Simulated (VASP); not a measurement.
Calculation: PBE GGA, VASP's PBE PAW potentials (set 64) (plane waves; VASP).

VASP ran on this input.

POSCAR:
```
SiSe2
1
   -3.1827359885     5.4426036472     2.9719453693
    3.1827359885    -5.4426036472     2.9719453693
    3.1827359885     5.4426036472    -2.9719453693
Se Si
4 2
Direct
  0.8867608742   0.8018953460   0.6886562203
  0.3867608742   0.6981046540   0.0848655282
  0.6132391258   0.3018953460   0.9151344718
  0.1132391258   0.1981046540   0.3113437797
  0.7500000000   0.7500000000   1.0000000000
  0.2500000000   0.2500000000   1.0000000000
```

INCAR:
```
SYSTEM  =  SiSe2
PREC  =  Accurate; ENCUT  =  400; LREAL  =  .FALSE.
LASPH  =  .TRUE.
EDIFF  =  1E-6; NELM  =  100; ALGO  =  Normal
LMAXMIX  =  4
ISMEAR  =  0; SIGMA  =  0.05
GGA  =  PE
IBRION  =  2; NSW  =  60; ISIF  =  3
EDIFFG  =  -0.02
LWAVE  =  .FALSE.; LCHARG  =  .FALSE.
```

**KPOINTS**
```
Automatic
0
gamma
  5 5 5
0 0 0
```

POTCAR, in this order: Se Si (PBE.64 set). Program: vasp_std.

### Question
What will the output report for the number of irreducible k-points (NKPTS), largest plane-wave count, number of space-group operations, FFT grid (NGX, NGY, NGZ)?

### Answer

```
Quantity                                       Value
--------------------------------------  ------------
number of irreducible k-points (NKPTS)            27
largest plane-wave count                        3768
number of space-group operations                   8
FFT grid (NGX, NGY, NGZ)                48 × 48 × 48
```

The structure was generated: SiSe2 was put into the SiS2 type (Ibam), which need not be its known phase. This run relaxes it. Symmetry was kept, so distortions that lower it aren't found. The start is the result of an earlier pass.
